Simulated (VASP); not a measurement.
Method: PBE GGA, VASP's PBE PAW potentials (set 64) (plane waves; VASP).

The input files of a VASP run:

**INCAR**
```
ALGO=Normal
EDIFF=1E-6
ENCUT=400
GGA=PE
ISIF=2
ISMEAR=1
LASPH=T
LCHARG=F
LMAXMIX=6
LREAL=F
LWAVE=F
NELM=100
PREC=Accurate
SIGMA=0.1
SYSTEM=Ho
```

KPOINTS:
```
Automatic mesh
0
Gamma
11 11 6
0 0 0
```

File POSCAR:
```
Ho
1.0
  1.7561740000  -3.1730490000   0.0000000000
  1.7561740000   3.1730490000   0.0000000000
  0.0000000000   0.0000000000   5.7533770000
Ho
2
Cart
  1.7561740000   1.0576851154   1.4383442500
  1.8449310340  -1.0576851154   4.3150327500
```

POTCAR, in this order: Ho_3 (PBE.64 set). Program: vasp_std.

Output

File OUTCAR:
```
 ion  position               nearest neighbor table
   1  0.333  0.667  0.250-   2 3.49   2 3.49   2 3.57   2 3.57   2 3.58   2 3.58
   2  0.692  0.359  0.750-   1 3.49   1 3.49   1 3.57   1 3.57   1 3.58   1 3.58
  LATTYP: Found a base centered orthorhombic cell.
 ALAT       =     3.5123480000
 B/A-ratio  =     1.8067964792
 C/A-ratio  =     1.6380429844
 Subroutine PRICEL returns:
 Original cell was already a primitive cell.
 Subroutine GETGRP returns: Found  4 space group operations
The static configuration has the point symmetry C_1 .
 The point group associated with its full space group is C_2h.
The dynamic configuration has the point symmetry C_1 .
 Subroutine INISYM returns: Found  4 space group operations
 Subroutine IBZKPT returns following result:
 Found    244 irreducible k-points:

 Following reciprocal coordinates:
            Coordinates               Weight
  0.000000  0.000000  0.000000      1.000000
  0.090909  0.000000  0.000000      2.000000
  0.000000  0.090909  0.000000      2.000000
  0.181818  0.000000  0.000000      2.000000
  0.000000  0.181818  0.000000      2.000000
  0.272727  0.000000  0.000000      2.000000
  0.000000  0.272727  0.000000      2.000000
  0.363636  0.000000  0.000000      2.000000
  0.000000  0.363636  0.000000      2.000000
  0.454545  0.000000  0.000000      2.000000
  0.000000  0.454545  0.000000      2.000000
  0.090909  0.090909  0.000000      2.000000
  0.181818  0.090909  0.000000      2.000000
  0.090909  0.181818  0.000000      2.000000
  0.272727  0.090909  0.000000      2.000000
  0.090909  0.272727  0.000000      2.000000
  0.363636  0.090909  0.000000      2.000000
  0.090909  0.363636  0.000000      2.000000
  0.454545  0.090909  0.000000      2.000000
  0.090909  0.454545  0.000000      2.000000
 -0.454545  0.090909  0.000000      2.000000
...
```

OSZICAR:
```
       N       E                     dE             d eps       ncg     rms          rms(c)
DAV:   1     0.550026535295E+02    0.55003E+02   -0.76477E+03  7657   0.107E+03
DAV:   2    -0.550894121878E+01   -0.60512E+02   -0.59321E+02  9529   0.440E+02
DAV:   3    -0.883268480291E+01   -0.33237E+01   -0.31112E+01 10759   0.696E+01
DAV:   4    -0.899385318529E+01   -0.16117E+00   -0.15337E+00 10938   0.104E+01
DAV:   5    -0.899798337369E+01   -0.41302E-02   -0.41087E-02 10588   0.177E+00    0.235E+01
DAV:   6    -0.899588680172E+01    0.20966E-02   -0.27288E-02 10608   0.212E+00    0.140E+01
DAV:   7    -0.900328722475E+01   -0.74004E-02   -0.50030E-02 10074   0.296E+00    0.294E-01
DAV:   8    -0.900297782145E+01    0.30940E-03   -0.31298E-03  9719   0.606E-01    0.583E-02
DAV:   9    -0.900299646036E+01   -0.18639E-04   -0.21119E-04 10726   0.154E-01    0.326E-02
DAV:  10    -0.900299002644E+01    0.64339E-05   -0.28180E-05 10671   0.592E-02    0.422E-02
DAV:  11    -0.900299072307E+01   -0.69662E-06   -0.19294E-06  6942   0.165E-02
   1 F= -.90029907E+01 E0= -.90034922E+01  d E =0.150430E-02
```

File OUTCAR:
```
------------------------ aborting loop because EDIFF is reached ----------------------------------------
  FORCE on cell =-STRESS in cart. coord.  units (eV):
  Direction    XX          YY          ZZ          XY          YZ          ZX
  --------------------------------------------------------------------------------------
  Total        0.3963594     -0.6290909     -0.8867367     -0.0960045      0.0000000      0.0000000
  in kB        9.9038166    -15.7190695    -22.1568558     -2.3988600      0.0000000      0.0000000
  external PRESSURE =      -9.3240362 kB  Pullay stress =       0.0000000 kB
  volume of cell :       64.12
      direct lattice vectors                 reciprocal lattice vectors
     1.756174000 -3.173049000  0.000000000     0.284709829 -0.157577144  0.000000000
     1.756174000  3.173049000  0.000000000     0.284709829  0.157577144  0.000000000
     0.000000000  0.000000000  5.753377000     0.000000000  0.000000000  0.173810964
 POSITION                                       TOTAL-FORCE (eV/Angst)
 -----------------------------------------------------------------------------------
      1.75617      1.05769      1.43834         0.107269     -0.042316      0.000000
      1.84493     -1.05769      4.31503        -0.107269      0.042316      0.000000
 -----------------------------------------------------------------------------------
    total drift:                               -0.000005      0.000000     -0.000000
  FREE ENERGIE OF THE ION-ELECTRON SYSTEM (eV)
  ---------------------------------------------------
  free  energy   TOTEN  =        -9.0029907231 eV

  energy  without entropy=       -9.0044950241  energy(sigma->0) =       -9.00349216
```
(Selected blocks of OUTCAR.)

File OUTCAR:
```
 val. band max:        2.8711464381   @ k =   0.1818  -0.4545  -0.1667

 cond. band min:       2.8741408747   @ k =  -0.3636   0.1818   0.1667


 Fermi energy:         2.8724105898

 k-point     1 :       0.0000    0.0000    0.0000
  band No.  band energies     occupation
      1     -21.4698      2.00000
      2     -21.0001      2.00000
      3     -20.9708      2.00000
      4     -20.9142      2.00000
      5     -20.8908      2.00000
      6     -20.8770      2.00000
      7      -2.3840      2.00000
      8       0.6462      2.00000
      9       3.7406     -0.00000
     10       4.4550     -0.00000
     11       4.8648     -0.00000
     12       5.0869      0.00000
     13       5.1280      0.00000

 k-point     2 :       0.0909    0.0000    0.0000
  band No.  band energies     occupation
      1     -21.4537      2.00000
      2     -21.0262      2.00000
      3     -20.9914      2.00000
      4     -20.9311      2.00000
      5     -20.9153      2.00000
      6     -20.8839      2.00000
      7      -2.1851      2.00000
      8       0.8496      2.00000
      9       3.5644     -0.00000
     10       4.2840     -0.00000
     11       4.8523     -0.00000
     12       5.1678      0.00000
     13       5.2793      0.00000

 k-point     3 :       0.0000    0.0909    0.0000
  band No.  band energies     occupation
      1     -21.4550      2.00000
      2     -21.0107      2.00000
      3     -21.0066      2.00000
      4     -20.9383      2.00000
      5     -20.9082      2.00000
      6     -20.8825      2.00000
      7      -2.1861      2.00000
      8       0.8443      2.00000
      9       3.5418     -0.00000
     10       4.3324     -0.00000
     11       4.8027     -0.00000
     12       5.0864      0.00000
     13       5.3200      0.00000

 k-point     4 :       0.1818    0.0000    0.0000
  band No.  band energies     occupation
      1     -21.4078      2.00000
      2     -21.1141      2.00000
      3     -21.0289      2.00000
...
```

The 4f electrons are frozen in the core of the lanthanide potential, so 4f levels, which can set the real gap, and their magnetism are missing.

The compound is Ho in the hcp structure. The cell was not relaxed at this level, atoms are displaced from their ideal sites.
